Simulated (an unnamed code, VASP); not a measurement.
## Ru (twin(10-11) boundary in hcp Ru, shift (0.33, 0)) in two plane-wave programs

One calculation is typed for both programs; each brings its own data sets. How far apart do they land? Of the first pair: The structure shown is the start of the unnamed-code relaxation below; VASP solves that cell, so the two are compared at the walk's first step.

Program: the unnamed code. Level of theory: plane waves, with VASP 6.6.1 beside it; PBE. Results are calculated unless marked as measured.

## (1) The starting structure

The cell holds 20 atoms: 20 Ru. Cell: a = 5.065 Å, b = 2.706 Å, c = 30.186 Å, α = 90.0°, β = 90.0°, γ = 74.5°. It derives from Ru. As first built, before any earlier steps moved the atoms or strained the cell (in the runner's words): plane [1, 0, 1]; removed 2; opened 0. Vacuum lies along c.

## (2) the unnamed code: relaxation, PBE

The unnamed code runs on its PAW soft_1 files.

The two programs are compared at the cell with which this relaxation starts, whose forces are those of its first step.

The input, input.yaml:

```yaml
crystal:
  lattice:
    - [5.0651773167, 0.0, 0.0]
    - [0.7227144463, 2.6074963987, 0.0]
    - [0.0, 0.0, 30.1856688041]
  atoms:
    - { symbol: Ru, position: [0.671864908, 0.4557342127, 0.1656415179] }
    - { symbol: Ru, position: [0.1334538702, 0.7249397315, 0.1769913154] }
    - { symbol: Ru, position: [0.441398681, 0.0709673262, 0.233740303] }
    - { symbol: Ru, position: [0.9029876432, 0.340172845, 0.2450901005] }
    - { symbol: Ru, position: [0.210932454, 0.6862004397, 0.301839088] }
    - { symbol: Ru, position: [0.6725214162, 0.9554059585, 0.3131888855] }
    - { symbol: Ru, position: [0.980466227, 0.3014335532, 0.3699378731] }
    - { symbol: Ru, position: [0.4420551892, 0.570639072, 0.3812876706] }
    - { symbol: Ru, position: [0.75, 0.9166666667, 0.4380366582] }
    - { symbol: Ru, position: [0.2115889622, 0.1858721855, 0.4493864557] }
    - { symbol: Ru, position: [0.7720551892, 0.570639072, 0.5174852407] }
    - { symbol: Ru, position: [0.310466227, 0.3014335532, 0.5288350382] }
    - { symbol: Ru, position: [0.0025214162, 0.9554059585, 0.5855840258] }
    - { symbol: Ru, position: [0.540932454, 0.6862004397, 0.5969338233] }
    - { symbol: Ru, position: [0.2329876432, 0.340172845, 0.6536828109] }
    - { symbol: Ru, position: [0.771398681, 0.0709673262, 0.6650326084] }
    - { symbol: Ru, position: [0.4634538702, 0.7249397315, 0.7217815959] }
    - { symbol: Ru, position: [0.001864908, 0.4557342127, 0.7331313934] }
    - { symbol: Ru, position: [0.6939200972, 0.109706618, 0.789880381] }
    - { symbol: Ru, position: [0.232331135, 0.8405010992, 0.8012301785] }
kpoints:
  mp_grid: { grid: [9, 9, 1] }
hamiltonian:
  xc: pbe
  pseudopotentials: { kind: paw, paw: { folder: soft_1 } }
scf:
  occupations: { method: fermi_dirac, width: 0.1 }
relax:
  f_tol: 0.03
  max_steps: 80
  constraints: [{ sites: [0, 1, 2, 3] }]
```

On the command line:

```bash
> dft run input.yaml --threads 4 --pin off --max-ram 15360MiB --backend cpu --events-out ev --progress --plain --runs-dir out
```

Numbers of over 12 decimals in the logs are rounded to 6 here.

Log:

```text
Engine: dft, aarch64-unknown-linux-gnu
Pseudopotentials: kind: paw
Pseudopotential: Ru, paw, valence charge 16, recommended cutoff 420 eV (normal), soft_1/Ru.paw
Functional definition: PBE
  parameter kappa = 0.804
  parameter beta = 0.066725
  exchange = pbe_x(kappa = kappa, mu = beta*pi^2/3)
  correlation = pbe_c(beta = beta)
Crystal: 20 atoms, lattice volume = 398.675 Å³
Basis set: ecut = 420 eV, 7873 PW (Γ), exchange–correlation on 72×40×432 points (8 copies of the dense FFT grid, shifted against one another)
Bands: 192, of which v1, the nominal top of the filled ones, is band 160 counted from 1 (159 counted from 0)
Symmetry: 1 space group operations
Space group: P1 (ITA 1), of the structure as read, at distance tolerance 7.4e-5 Å
k-points: 41 of 81 (time reversal used)
Non-local potential: Ru, projectors of the file, l = 0: 3, l = 1: 2, l = 2: 2, l = 3: 1
PAW form: soft (Blöchl's): semilocal exchange-correlation on the pseudo side does not see the compensation charge
PAW one-centre angular grid: Ru, 590 points (default); XC on 64 Gauss nodes
Initial density: superposition of atomic densities (neutral atoms: chi_scale 0, normalization atom)
Initial wavefunctions: pseudopotential atomic-orbital guess
Functional: x = pbe(κ = 0.804, μ = 0.219515), c = pbe(β = 0.066725)
SCF iter   1: F=—  HF=-117580.968361 eV  |F-HF|=—  |Δ(HF+E_count)|=         —  Δρ=9.72e-2  dr2=6.83e1  ethr=3.10e-3  ⟨swp⟩=7.4  Hψ=30143  notcnv=0  defer=10
preconditioner: auto → LDOS  [metal: Δε(μ)=0.004 eV  Ē_g=4.965 eV  σ=0.100 eV  W_gap=0.01  n_scr=124 (ndim 8)  ℏωp=23.5 eV  f_vac=0.271  D(μ)=19.07/eV (n_scr^D=172)  β→1.0]
SCF iter   2: F=—  HF=-117582.394991 eV  |F-HF|=—  |Δ(HF+E_count)|=    1.43e0  Δρ=1.03e-1  dr2=4.88e1  ethr=3.10e-3  ⟨swp⟩=3.9  Hψ=21726  notcnv=0  defer=37
SCF iter   3: F=—  HF=-117568.599630 eV  |F-HF|=—  |Δ(HF+E_count)|=    1.38e1  Δρ=6.36e-3  dr2=2.23e-1  ethr=3.10e-3  ⟨swp⟩=3.0  Hψ=19394  notcnv=0  defer=55
SCF iter   4: F=—  HF=-117568.563266 eV  |F-HF|=—  |Δ(HF+E_count)|=   3.64e-2  Δρ=3.10e-3  dr2=8.07e-2  ethr=6.97e-5  ⟨swp⟩=3.1  Hψ=16650  notcnv=0  defer=53
SCF iter   5: F=—  HF=-117568.546866 eV  |F-HF|=—  |Δ(HF+E_count)|=   1.64e-2  Δρ=9.14e-4  dr2=5.26e-3  ethr=2.52e-5  ⟨swp⟩=2.0  Hψ=11155  notcnv=0  defer=53
SCF iter   6: F=—  HF=-117568.549424 eV  |F-HF|=—  |Δ(HF+E_count)|=   2.56e-3  Δρ=3.68e-4  dr2=9.53e-4  ethr=1.64e-6  ⟨swp⟩=2.7  Hψ=13776  notcnv=0  defer=53
SCF iter   7: F=—  HF=-117568.549502 eV  |F-HF|=—  |Δ(HF+E_count)|=   7.73e-5  Δρ=1.06e-4  dr2=2.11e-4  ethr=2.98e-7  ⟨swp⟩=2.5  Hψ=12636  notcnv=0  defer=53
SCF iter   8: F=—  HF=-117568.549505 eV  |F-HF|=—  |Δ(HF+E_count)|=   2.96e-6  Δρ=4.86e-5  dr2=2.64e-5  ethr=6.59e-8  ⟨swp⟩=2.1  Hψ=11379  notcnv=0  defer=53
SCF iter   9: F=-117568.549510 eV  HF=-117568.549513 eV  |F-HF|=3.81e-6  |Δ(HF+E_count)|=   8.80e-6  Δρ=2.26e-5  dr2=5.20e-6  ethr=7.03e-9  ⟨swp⟩=4.9  Hψ=24644  notcnv=0
SCF 1 converged in 9 iterations: F = -117568.549510 eV  dr2 = 5.20e-6
  greatest PAW one-centre occupation: 1.000 electrons in one spin orbital (limit 2), on the Ru atom at site 14 (counted from 0), in its partial waves of l = 0
relax step   1: F+E_penalty+E_count = -117568.54950963 eV  Δ(F+E_penalty+E_count) = +0.000e0 eV  max|allowed force component| = 9.041e-1 eV/Å  Δτ_max = 0.0000 Å  (9 SCF iters, dr2 threshold 2.25e-5 eV, accepted)
[...]
relax step   5: F+E_penalty+E_count = -117569.07358723 eV  Δ(F+E_penalty+E_count) = -3.896e-2 eV  max|allowed force component| = 8.721e-2 eV/Å  Δτ_max = 0.1980 Å  (10 SCF iters, accepted)
[...]
relax step   6: F+E_penalty+E_count = -117569.08256736 eV  Δ(F+E_penalty+E_count) = -8.980e-3 eV  max|allowed force component| = 8.930e-2 eV/Å  Δτ_max = 0.1673 Å  (8 SCF iters, dr2 threshold 2.09e-6 eV, accepted)
[...]
relax step   7: F+E_penalty+E_count = -117569.08467190 eV  Δ(F+E_penalty+E_count) = -2.105e-3 eV  max|allowed force component| = 2.125e-2 eV/Å  Δτ_max = 0.0259 Å  (5 SCF iters, dr2 threshold 6.73e-6 eV, accepted)
[...]
relax step   8: F+E_penalty+E_count = -117569.08467331 eV  Δ(F+E_penalty+E_count) = -1.410e-6 eV  max|allowed force component| = 2.112e-2 eV/Å  Δτ_max = 0.0000 Å  (3 SCF iters, accepted)
SCF converged after 3 iterations
Free energy (F): -117569.084673 eV
Harris-Foulkes:  -117569.084673 eV  (|F-HF|=3.03e-8)
Internal energy: -117568.425691 eV  (E = F + TS)
E sigma→0 (E₀):  -117568.755182 eV
Entropy (-TS):   -0.658983 eV (-32.949 meV/atom)
Fermi energy:    14.361081 eV
--- Per-component energies (eV) ---
  E_band       = -3960.212717
  E_kinetic    = 9188.754866
  E_local      = -361197.761915  (includes V_loc(G=0)·N_el)
  E_nonlocal   = 8262.124984
  E_hartree    = 174899.308702
  E_xc         = -3391.067151
  E_vxc        = -4287.343718  (∫ρ·V_xc dr)
  E_paw        = -70032.741075  (= ΣΔE_a)
  E_vpaw       = -5724.626163  (= ΣTr[D̂ρ^β])
  E_aug_tail   = 0.012694  (compensation charges beyond the density's cutoff)
  E_ewald      = 124702.943204
  E_smearing   = -0.658983  (= −TS)
  E_closure    = -0.000000  (closes the sum)
  Σ components = -117569.084673   (vs F -117569.084673, Δ=0.00e0)
--- Forces (eV/Å), atoms counted from 1 ---
  atom   1  Ru     0.14328579    -0.03977013     0.89880954
  atom   2  Ru    -0.15238907     0.04258258     0.24050283
  atom   3  Ru     0.15666794    -0.04181165    -0.46087412
  atom   4  Ru    -0.13509761     0.04075635    -0.67759854
  atom   5  Ru     0.00240007     0.00797453     0.00334908
  atom   6  Ru    -0.00577101    -0.00000880    -0.00270499
  atom   7  Ru    -0.00371974     0.00420890     0.00798381
  atom   8  Ru     0.00637147    -0.00653768    -0.00858984
  atom   9  Ru     0.00171546     0.00464764     0.00068236
  atom  10  Ru     0.00402405    -0.00766906     0.00078165
  atom  11  Ru     0.00645715    -0.01245574     0.00828983
  atom  12  Ru    -0.01140355    -0.00396703    -0.00736082
  atom  13  Ru    -0.00875016    -0.02112373    -0.00419937
  atom  14  Ru     0.00205466     0.02060830     0.00109688
  atom  15  Ru    -0.00195978    -0.00672978     0.00086453
  atom  16  Ru     0.00227824     0.02091498    -0.00531380
  atom  17  Ru     0.00024253     0.00370786    -0.00700584
  atom  18  Ru    -0.00376680    -0.00057465     0.00409916
  atom  19  Ru     0.00067043    -0.00120386    -0.00544080
  atom  20  Ru    -0.00340030    -0.00347958     0.01264418
  max |Σ_I F_I| component: 9.02e-5 eV/Å
--- Relaxed structure (8 steps of the walk, 8 accepted, 0 SCFs on fresh bases) ---
  F+E_penalty+E_count = -117569.08467331 eV   max|allowed force component| = 2.112e-2 eV/Å
  atoms:
    - { symbol: Ru, position: [0.671865, 0.4557342127, 0.165642] }
    - { symbol: Ru, position: [0.1334538702, 0.724940, 0.176991] }
    - { symbol: Ru, position: [0.441398681, 0.0709673262, 0.233740] }
    - { symbol: Ru, position: [0.902988, 0.340173, 0.245090] }
    - { symbol: Ru, position: [0.211065, 0.686221, 0.302640] }
    - { symbol: Ru, position: [0.671311, 0.956486, 0.313658] }
    - { symbol: Ru, position: [0.973906, 0.305456, 0.370679] }
    - { symbol: Ru, position: [0.438318, 0.573702, 0.383775] }
    - { symbol: Ru, position: [0.759127, 0.913485, 0.441556] }
    - { symbol: Ru, position: [0.219530, 0.183419, 0.449620] }
    - { symbol: Ru, position: [0.886530, 0.351217, 0.515363] }
    - { symbol: Ru, position: [0.439316, 0.074766, 0.524233] }
    - { symbol: Ru, position: [0.133672, 0.727710, 0.582012] }
    - { symbol: Ru, position: [0.668742, 0.458845, 0.595204] }
    - { symbol: Ru, position: [0.360833, 0.113122, 0.651320] }
    - { symbol: Ru, position: [0.899667, -0.157154, 0.662525] }
    - { symbol: Ru, position: [0.594733, 0.495747, 0.720990] }
    - { symbol: Ru, position: [0.135186, 0.225689, 0.731840] }
    - { symbol: Ru, position: [0.821397, -0.117352, 0.787378] }
    - { symbol: Ru, position: [0.365754, 0.610625, 0.796818] }
```

Run time: 16 min. Hardware: 4 threads of Arm Neoverse V1, shared host; peak memory 3 GiB.

(Continued in part 2 of 3.)

[Lines on the potential files, build, host, timing and source positions are cut from VASP's logs without a mark.]

[Logs are printed without paths, hosts, clocks, repeated set-up lines and the standing remarks that a program may print on its own settings, such as how far it seeks lower states.]

[Hosts, paths, dates, database ids (printed as entryN), source tags and the programs' standing remarks are cut or masked in the printed files.]

[VASP runs that did not converge can be left out without a line of their own.]
